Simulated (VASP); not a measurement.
Input:

```
CELL_PARAMETERS angstrom
      3.15595    -1.79776    -0.11217
      3.15595     1.79776    -0.11217
      2.23762     0.00000     2.86314
ATOMIC_POSITIONS crystal
  As 0.24039 0.24039 0.24039
  As 0.75961 0.75961 0.75961
```

Level of theory: LDA (Ceperley-Alder, Perdew-Zunger), VASP's LDA PAW potentials (set 64) (plane waves; VASP). Settings: 500 eV cut-off, 12×12×12 Γ-centred mesh, first-order Methfessel-Paxton smearing of 0.10 eV, potentials As.

Energy and stress use the plane-wave basis of the starting cell.

Problem. The ions, cell shape and volume at an external pressure of 30.0 GPa are relaxed. Give the cell that the relaxation ends in.

Solution. 
```
CELL_PARAMETERS angstrom
      3.07254    -1.76213    -0.11639
      3.07254     1.76213    -0.11639
      2.17240     0.00000     2.79996
ATOMIC_POSITIONS crystal
  As 0.24887 0.24887 0.24887
  As 0.75113 0.75113 0.75113
```
Space group R-3m (166), at a tolerance of 0.03 Å. The cell is almost simple cubic (which has coordinates of 1/4 and cell angles of 60°). The forces left, below the stopping threshold of 0.02 eV/Å, still push the atoms towards simple cubic, so the small distortion that remains isn't evidence that the a7 structure survives at this pressure.

Problem. How do energy and volume change from the first to the last step?

Solution. The energy (σ→0) changes by +162.9 meV/atom and the volume by -6.5 %, in 10 ionic steps.

| step | E(σ→0) (eV) | max force (eV/Å) | pressure (GPa) | volume (Å³) |
|---|---|---|---|---|
| 1 | -10.4024 | 0.018 | 20.00 | 33.39 |
| 2 | -9.3469 | 1.032 | 55.08 | 28.61 |
| 3 | -10.1403 | 0.340 | 29.65 | 31.68 |
| 4 | -10.1307 | 0.349 | 29.99 | 31.63 |
| 5 | -10.1118 | 0.267 | 29.97 | 31.48 |
| 6 | -10.0415 | 0.079 | 31.40 | 31.03 |
| 7 | -10.1834 | 0.002 | 26.02 | 31.82 |
| 8 | -10.0864 | 0.047 | 29.74 | 31.27 |
| 9 | -10.0827 | 0.031 | 29.82 | 31.24 |
| 10 | -10.0766 | 0.017 | 29.96 | 31.21 |

The compound is As in the a7 structure. This run relaxes it under an external pressure of 30 GPa. Symmetry was kept, so distortions that lower it aren't found.
